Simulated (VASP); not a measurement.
Relaxed, unreconstructed slabs of TiC (rock salt). All values below come from PBE GGA, VASP's PBE PAW potentials (set 64) (plane waves; VASP).

Slab and bulk use different k-meshes, so the surface energy is good to a few per cent at best.

Question: Order the faces (100) [16 atoms], (110) [12 atoms] by surface energy, lowest first.

Answer: (100) [16 atoms] (1.61 J/m²), (110) [12 atoms] (3.59 J/m²)

Question: And what are their work functions?

Answer: (100) [16 atoms] 4.49 eV, (110) [12 atoms] 3.74 eV.

Runs of the series that failed, ran out of time, didn't relax or are held back are left out, and each face is given by its thickest slab.

The cell is a thin slab with vacuum, built from TiC (rock salt).
